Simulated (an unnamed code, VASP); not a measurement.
## Pt (Pt strained to the junction's net): VASP beside the unnamed code

Wanted: the spread between two codes on one cell, functional and k mesh. The structure shown is the end of the unnamed-code relaxation below.

Method: plane waves, with VASP 6.6.1 beside it; PBE, in the unnamed code.

## (1) The starting structure

The structure is tetragonal, space group I4/mmm (No. 139). The conventional cell has a = 2.754 Å, b = 2.754 Å, c = 4.086 Å, α = 90.00°, β = 90.00°, γ = 90.00°. Nearest to Pt lie 12 Pt at 2.75 to 2.82 Å.

As a file:

```cif
data_structure
_symmetry_space_group_name_H-M 'P 1'
_symmetry_Int_Tables_number 1
_cell_length_a 2.7540
_cell_length_b 2.7540
_cell_length_c 4.0862
_cell_angle_alpha 90.000
_cell_angle_beta 90.000
_cell_angle_gamma 90.000
_cell_volume 30.99
loop_
_atom_site_label
_atom_site_type_symbol
_atom_site_fract_x
_atom_site_fract_y
_atom_site_fract_z
_atom_site_occupancy
Pt1 Pt 0.00000 0.00000 0.00000 1
Pt2 Pt 0.50000 0.50000 0.50000 1
```

## (2) the unnamed code: relaxation, PBE

The unnamed code runs on its default PAW (the set named soft_2) files.

This run makes the geometry at which the two programs are then compared.

The input, input.yaml:

```yaml
crystal:
  lattice:
    - [2.754, 0.0, 0.0]
    - [0.0, 2.754, 0.0]
    - [0.0, 0.0, 4.0226790945]
  atoms:
    - { symbol: Pt, position: [0.0, 0.0, 0.0] }
    - { symbol: Pt, position: [0.5, 0.5, 0.5] }
kpoints:
  mp_grid: { grid: [12, 12, 8] }
scf:
  occupations: { method: fermi_dirac, width: 0.1 }
  max_iter: 150
hamiltonian:
  xc: pbe
relax:
  f_tol: 0.01
  max_steps: 40
  cell: { fix: [a, b, angles] }
```

Launch:

```bash
$ dft run input.yaml --threads 4 --pin off --max-ram 12288MiB --backend cpu --events-out ev --progress --plain --runs-dir out
```

Numbers of over 12 decimals in the logs are rounded to 6 here.

Log:

```text
Engine: dft, aarch64-unknown-linux-gnu
Pseudopotentials: kind: paw
Pseudopotential: Pt, paw, valence charge 18, recommended cutoff 420 eV (normal), Pt.paw
Functional definition: PBE
  parameter kappa = 0.804
  parameter beta = 0.066725
  exchange = pbe_x(kappa = kappa, mu = beta*pi^2/3)
  correlation = pbe_c(beta = beta)
Crystal: 2 atoms, lattice volume = 30.510 Å³
Basis set: ecut = 420 eV, 601 PW (Γ), exchange–correlation on 40×40×54 points (8 copies of the dense FFT grid, shifted against one another)
Bands: 22, of which v1, the nominal top of the filled ones, is band 18 counted from 1 (17 counted from 0)
Symmetry: 32 space group operations
Space group: I4/mmm (ITA 139), of the structure as read, at distance tolerance 3.1e-5 Å
k-points: 140 of 1152
Non-local potential: Pt, projectors of the file, l = 0: 3, l = 1: 2, l = 2: 2, l = 3: 1
PAW form: soft (Blöchl's): semilocal exchange-correlation on the pseudo side does not see the compensation charge
PAW one-centre angular grid: Pt, 590 points (default); XC on 64 Gauss nodes
Initial density: superposition of atomic densities (neutral atoms: chi_scale 0, normalization atom), corrected by the library's trained network
Initial wavefunctions: pseudopotential atomic-orbital guess
Functional: x = pbe(κ = 0.804, μ = 0.219515), c = pbe(β = 0.066725)
SCF iter   1: F=—  HF=-25046.065504 eV  |F-HF|=—  |Δ(HF+E_count)|=         —  Δρ=2.99e-3  dr2=3.95e-4  ethr=1.77e-3  ⟨swp⟩=4.8  Hψ=11764  notcnv=0
preconditioner: auto → Kerker (q_TF=auto, 2.805 Å⁻¹)  [metal: Δε(μ)=0.015 eV  Ē_g=9.292 eV  σ=0.100 eV  W_gap=0.04  n_scr=14 (ndim 8)  ℏωp=30.1 eV  f_vac=0.000  D(μ)=3.40/eV (n_scr^D=36)]
SCF iter   2: F=—  HF=-25046.068000 eV  |F-HF|=—  |Δ(HF+E_count)|=   2.50e-3  Δρ=1.68e-3  dr2=1.29e-4  ethr=1.10e-6  ⟨swp⟩=2.2  Hψ=6655  notcnv=0
SCF iter   3: F=—  HF=-25046.068376 eV  |F-HF|=—  |Δ(HF+E_count)|=   3.75e-4  Δρ=1.14e-4  dr2=1.08e-6  ethr=3.57e-7  ⟨swp⟩=2.0  Hψ=4455  notcnv=0
SCF iter   4: F=—  HF=-25046.068374 eV  |F-HF|=—  |Δ(HF+E_count)|=   1.47e-6  Δρ=5.55e-5  dr2=3.26e-7  ethr=3.00e-9  ⟨swp⟩=2.2  Hψ=5071  notcnv=0
iter 5 did not close the SCF: its close was put off for the readings that it lacked (scf_convergence_deferred on its scf_iter line)
SCF iter   5: F=-25046.068374 eV  HF=-25046.068374 eV  |F-HF|=3.02e-10  |Δ(HF+E_count)|=   1.88e-7  Δρ=7.38e-6  dr2=1.04e-8  ethr=9.07e-10  ⟨swp⟩=2.2  Hψ=3963  notcnv=0
SCF iter   6: F=-25046.068374 eV  HF=-25046.068374 eV  |F-HF|=4.00e-11  |Δ(HF+E_count)|=   1.21e-9  Δρ=2.61e-6  dr2=1.54e-9  ethr=2.90e-11  ⟨swp⟩=2.0  Hψ=9739  notcnv=0
SCF 1 converged in 6 iterations: F = -25046.068374 eV  dr2 = 1.54e-9
  greatest PAW one-centre occupation: 1.000 electrons in one spin orbital (limit 2), on the Pt atom at site 1 (counted from 0), in its partial waves of l = 0
relax step   1: F+E_penalty+E_count = -25046.06837447 eV  Δ(F+E_penalty+E_count) = +0.000e0 eV  max|allowed force component| = 7.642e-31 eV/Å  Δτ_max = 0.0000 Å  P = +7.209 GPa  Ω = 30.510 Å³  fix = [a, b, alpha, beta, gamma]  reactions: a +8.233, b +8.233 GPa  (6 SCF iters, dr2 threshold 1.00e-7 eV, accepted)
[...]
relax step   2: F+E_penalty+E_count = -25046.06997819 eV  Δ(F+E_penalty+E_count) = -1.604e-3 eV  max|allowed force component| = 1.657e-29 eV/Å  Δτ_max = 0.0000 Å  P = -0.210 GPa  Ω = 31.419 Å³  energy of the carried Pulay correction = -4.167e-4 eV  fix = [a, b, alpha, beta, gamma]  reactions: a +1.744, b +1.744 GPa  (6 SCF iters, dr2 threshold 2.00e-7 eV, accepted)
[...]
relax step   3: F+E_penalty+E_count = -25046.07573326 eV  Δ(F+E_penalty+E_count) = -5.755e-3 eV  max|allowed force component| = 1.058e-29 eV/Å  Δτ_max = 0.0000 Å  P = +2.885 GPa  Ω = 31.016 Å³  energy of the carried Pulay correction = -2.333e-4 eV  fix = [a, b, alpha, beta, gamma]  reactions: a +4.449, b +4.449 GPa  (6 SCF iters, dr2 threshold 2.00e-7 eV, accepted)
[...]
relax step   4: F+E_penalty+E_count = -25046.07576250 eV  Δ(F+E_penalty+E_count) = -2.924e-5 eV  max|allowed force component| = 1.040e-29 eV/Å  Δτ_max = 0.0000 Å  P = +3.077 GPa  Ω = 30.992 Å³  energy of the carried Pulay correction = -2.224e-4 eV  fix = [a, b, alpha, beta, gamma]  reactions: a +4.617, b +4.617 GPa  (6 SCF iters, dr2 threshold 1.48e-7 eV, accepted)
[...]
relax step   5: F+E_penalty+E_count = -25046.07597106 eV  Δ(F+E_penalty+E_count) = -2.086e-4 eV  max|allowed force component| = 2.261e-29 eV/Å  Δτ_max = 0.0000 Å  P = +3.070 GPa  Ω = 30.992 Å³  fix = [a, b, alpha, beta, gamma]  reactions: a +4.612, b +4.612 GPa  stress off target by 1.44e-2 GPa on what of the cell is left free  SCF on the basis re-selected at this cell (its energy is not comparable with the rows above)  (8 SCF iters)
basis re-selected at this cell: Δ(F+E_penalty+E_count) = -2.086e-4 eV, ΔP = -0.007 GPa vs the last step (what re-selecting the basis moved, of the pressure what is left beyond the Pulay correction that the steps carried, after the strain that the cell walked since its last selection, with what the two solves' SCF thresholds leave and, on support functions, any second-order correction that the steps lacked; it is no measure of the basis error at this ecutwfc). The dense FFT grid was sized anew with the basis: this SCF ran on 20×20×30 points, the steps before it on 20×20×27, so part of this shift can come from that change (see relax.cell in the input reference). [rest of the remark cut]
SCF converged after 8 iterations
Free energy (F): -25046.075971 eV
Harris-Foulkes:  -25046.075971 eV  (|F-HF|=0.00e0)
Internal energy: -25045.966504 eV  (E = F + TS)
E sigma→0 (E₀):  -25046.021238 eV
Entropy (-TS):   -0.109467 eV (-54.733 meV/atom)
Fermi energy:    22.582291 eV
--- Per-component energies (eV) ---
  E_band       = -281.708619
  E_kinetic    = 1274.909196
  E_local      = -2994.851870  (includes V_loc(G=0)·N_el)
  E_nonlocal   = 399.703055
  E_hartree    = 1110.441184
  E_xc         = -523.506168
  E_vxc        = -605.615687  (∫ρ·V_xc dr)
  E_paw        = -18907.900863  (= ΣΔE_a)
  E_vpaw       = -576.736086  (= ΣTr[D̂ρ^β])
  E_aug_tail   = 0.000405  (compensation charges beyond the density's cutoff)
  E_ewald      = -5404.761443
  E_smearing   = -0.109467  (= −TS)
  E_closure    = 0.000000  (closes the sum)
  Σ components = -25046.075971   (vs F -25046.075971, Δ=0.00e0)
--- Forces (eV/Å), atoms counted from 1 ---
  atom   1  Pt     0.00000000    -0.00000000     0.00000000
  atom   2  Pt     0.00000000    -0.00000000     0.00000000
  max |Σ_I F_I| component: 5.47e-29 eV/Å
--- Stress (GPa, compression-positive) ---
        4.611518      -0.000000       0.000000
        0.000000       4.611518       0.000000
        0.000000       0.000000      -0.014398
  P = ⅓ Tr σ = 3.0695 GPa (30.695 kbar)
--- Relaxed structure (4 steps of the walk, 4 accepted, 1 SCFs on fresh bases) ---
  F+E_penalty+E_count = -25046.07597106 eV   max|allowed force component| = 2.261e-29 eV/Å   (the final SCF, on the basis selected at the relaxed cell)
  cell:  # Å, volume = 30.9920 Å³
    - [2.754, 0.0, 0.0]
    - [0.0, 2.754, 0.0]
    - [0.0, 0.0, 4.086216]
  atoms:
    - { symbol: Pt, position: [0.0, 0.0, 0.0] }
    - { symbol: Pt, position: [0.5, 0.5, 0.500000] }
```

The job ended after 5.2 s (4 threads of Arm Neoverse V1, shared host; peak memory 0.37 GiB).

## (3) VASP: single point, PBE

The same cell, functional, mesh and smearing now go to VASP, with its own data sets.

Lines of VASP's logs that name or quote its potential files are left out.

The input, INCAR:

```
SYSTEM = Pt
PREC = Accurate
ENCUT = 500
EDIFF = 1E-06
NELM = 120
ISMEAR = -1
SIGMA = 0.1
LREAL = .FALSE.
ALGO = Normal
GGA = PE
NBANDS = 16
LASPH = .TRUE.
LORBIT = 11
LWAVE = .FALSE.
LCHARG = .FALSE.
ISIF = 2
GGA_COMPAT = .FALSE.
```

The input, POSCAR:

```
Pt
1.0
    2.7540000000      0.0000000000      0.0000000000
    0.0000000000      2.7540000000      0.0000000000
    0.0000000000      0.0000000000      4.0862161035
Pt
2
Direct
    0.0000000000      0.0000000000      0.0000000000
    0.5000000000      0.5000000000      0.5000000000
```

The input, KPOINTS:

```
Automatic mesh
0
Gamma
12 12 8
0 0 0
```

Potentials, in the order of the species: Pt (PBE family, release 64).

Launch:

```bash
$ mpirun -np 1 vasp_std
```

Log:

```text
[banner, memory and clock lines left out]
running    1 mpi-ranks, on    1 nodes
 distrk:  each k-point on    1 cores,    1 groups
 distr:  one band on    1 cores,    1 groups

 POSCAR found type information on POSCAR Pt
 POSCAR found :  1 types and       2 ions
 LDA part: xc-table for (Slater+PW92), standard interpolation
 POSCAR, INCAR and KPOINTS ok, starting setup
 FFT: planning ... GRIDC
 FFT: planning ... GRID_SOFT
 FFT: planning ... GRID
 WAVECAR not read
 entering main loop
       N       E                     dE             d eps       ncg     rms          rms(c)
DAV:   1     0.980179848793E+02    0.98018E+02   -0.10121E+04  4632   0.115E+03
DAV:   2    -0.115807485850E+02   -0.10960E+03   -0.10434E+03  5072   0.248E+02
DAV:   3    -0.129879953364E+02   -0.14072E+01   -0.13994E+01  5736   0.292E+01
DAV:   4    -0.129949616173E+02   -0.69663E-02   -0.69660E-02  5344   0.213E+00
DAV:   5    -0.129950378007E+02   -0.76183E-04   -0.76182E-04  5792   0.226E-01    0.169E+01
DAV:   6    -0.123201520821E+02    0.67489E+00   -0.11308E+00  5080   0.970E+00    0.897E+00
DAV:   7    -0.122510497047E+02    0.69102E-01   -0.20902E-01  5456   0.410E+00    0.307E+00
DAV:   8    -0.122445062008E+02    0.65435E-02   -0.18668E-02  5064   0.114E+00    0.747E-01
DAV:   9    -0.122441741364E+02    0.33206E-03   -0.23526E-04  5504   0.132E-01    0.418E-02
DAV:  10    -0.122441840307E+02   -0.98943E-05   -0.52752E-06  5624   0.197E-02    0.845E-03
DAV:  11    -0.122441841095E+02   -0.78809E-07   -0.15659E-07  3368   0.328E-03
   1 F= -.12244184E+02 E0= -.12189318E+02  d E =-.109733E+00
```

OUTCAR, selected parts (step 3):

```text
ion  position               nearest neighbor table
   1  0.000  0.000  0.000-   2 2.82   2 2.82   2 2.82   2 2.82   2 2.82   2 2.82   2 2.82   2 2.82

  LATTYP: Found a simple tetragonal cell.
 ALAT       =     2.7540000000
 C/A-ratio  =     1.4837385997

 Subroutine GETGRP returns: Found 16 space group operations
 (whereof 16 operations were pure point group operations)

The static configuration has the point symmetry D_4h.

 Found    140 irreducible k-points:

   k-points           NKPTS =    140   k-points in BZ     NKDIM =    140   number of bands    NBANDS=     16

   dimension x,y,z NGX =    20 NGY =   20 NGZ =   30
   dimension x,y,z NGXF=    40 NGYF=   40 NGZF=   60

   ENCUT  =  500.0 eV  36.75 Ry    6.06 a.u.   5.02  5.02  7.45*2*pi/ulx,y,z

   NELECT =      20.0000    total number of electrons

 k-points in reciprocal lattice and weights: Automatic mesh
   0.00000000  0.00000000  0.00000000       0.001
   0.08333333  0.00000000  0.00000000       0.003
   0.16666667  0.00000000  0.00000000       0.003
   0.25000000  0.00000000  0.00000000       0.003
   0.33333333  0.00000000  0.00000000       0.003
   0.41666667  0.00000000  0.00000000       0.003
   0.50000000  0.00000000  0.00000000       0.002
   0.08333333  0.08333333  0.00000000       0.003
   0.16666667  0.08333333  0.00000000       0.007
[...]
0.50000000  0.41666667  0.50000000       0.003
   0.50000000  0.50000000  0.50000000       0.001

 average (electrostatic) potential at core
       1 -63.3074       2 -63.3074

 E-fermi :  10.7601

 k-point     1 :       0.0000    0.0000    0.0000
  band No.  band energies     occupation
    ...
      5       7.3305      2.00000
      6       7.3305      2.00000
      7       8.8547      2.00000
      8       9.5016      1.99999
      9      10.7909      0.84720
     10      11.1923      0.02622
     11      11.1923      0.02622
     12      12.0050      0.00001
     13      18.5462      0.00000
     14      22.6435      0.00000
    ...

 k-point     2 :       0.0833    0.0000    0.0000
  band No.  band energies     occupation
    ...
      6       7.3939      2.00000
      7       8.8797      2.00000
      8       9.4020      2.00000
      9      10.0764      1.99786
     10      10.6015      1.66018
     11      11.1273      0.04959
     12      13.2943      0.00000
     13      18.3072      0.00000
     14      22.1079      0.00000
     15      23.0514      0.00000
    ...

 k-point     3 :       0.1667    0.0000    0.0000
  band No.  band energies     occupation
    ...
      6       7.5809      2.00000
      7       8.8331      2.00000
      8       9.0088      2.00000
      9       9.1431      2.00000
     10      10.1228      1.99659
     11      10.9358      0.29432
     12      15.0571      0.00000
     13      17.5905      0.00000
     14      21.0504      0.00000
     15      24.1796      0.00000
    ...

  Total        0.7958226      0.7958226     -0.0914263      0.0000000      0.0000000      0.0000000
  in kB       41.1412652     41.1412652     -4.7264239      0.0000000      0.0000000      0.0000000
  external PRESSURE =      25.8520355 kB  Pullay stress =       0.0000000 kB

  energy-cutoff  :      500.00
  volume of cell :       30.99
      direct lattice vectors                 reciprocal lattice vectors
     2.754000000  0.000000000  0.000000000     0.363108206  0.000000000  0.000000000
     0.000000000  2.754000000  0.000000000     0.000000000  0.363108206  0.000000000
     0.000000000  0.000000000  4.086216103     0.000000000  0.000000000  0.244725187

 POSITION                                       TOTAL-FORCE (eV/Angst)
 -----------------------------------------------------------------------------------
      0.00000      0.00000      0.00000        -0.000000     -0.000000     -0.000000
      1.37700      1.37700      2.04311         0.000000      0.000000      0.000000
 -----------------------------------------------------------------------------------
    total drift:                               -0.000000      0.000000      0.000000

  FREE ENERGIE OF THE ION-ELECTRON SYSTEM (eV)
  ---------------------------------------------------
  free  energy   TOTEN  =       -12.2441841095 eV

  energy  without entropy=      -12.1344511777  energy(sigma->0) =      -12.18931764

 total charge
# of ion       s       p       d       tot
------------------------------------------
    1        0.624   0.577   8.029   9.231
    2        0.624   0.577   8.029   9.231
--------------------------------------------------
tot          1.249   1.155  16.057  18.461

[... 3 further parts left out ...]
```

The run ends at a pressure of 2.59 GPa.

## (4) Differences

Known differences besides the potentials themselves: the data sets hold 36 valence electrons in the unnamed code (on its default PAW (the set named soft_2) files) and 20 in VASP; the cutoff is 420 eV in the unnamed code and 500 eV in VASP; the unnamed code's pressure holds a Pulay correction, VASP's none. Total energies have different zeros and are not compared.

The two programs side by side:

| quantity | unnamed code | VASP | difference |
| --- | --- | --- | --- |
| pressure (GPa) | 3.07 | 2.59 | +0.48 |

## (5) What came out

- difference in pressure (single point, PBE): 0.48 GPa

**Reading.** The difference in pressure is 0.48 GPa (single point, PBE), within the 1 GPa picked in this series as the mark of a large difference. The data sets hold unlike numbers of valence electrons (36 in the unnamed code and 20 in VASP), so part of the differences may come from the potentials. Such differences can come from data sets, numerical settings and the points named under the comparisons, not from the functional's error against experiment.

[Lines on the potential files, build, host, timing and source positions are cut from VASP's logs without a mark.]

[Logs are printed without paths, hosts, clocks, repeated set-up lines and the standing remarks that a program may print on its own settings, such as how far it seeks lower states.]

[Hosts, paths, dates, database ids (printed as entryN), source tags and the programs' standing remarks are cut or masked in the printed files.]

[VASP runs that did not converge can be left out without a line of their own.]
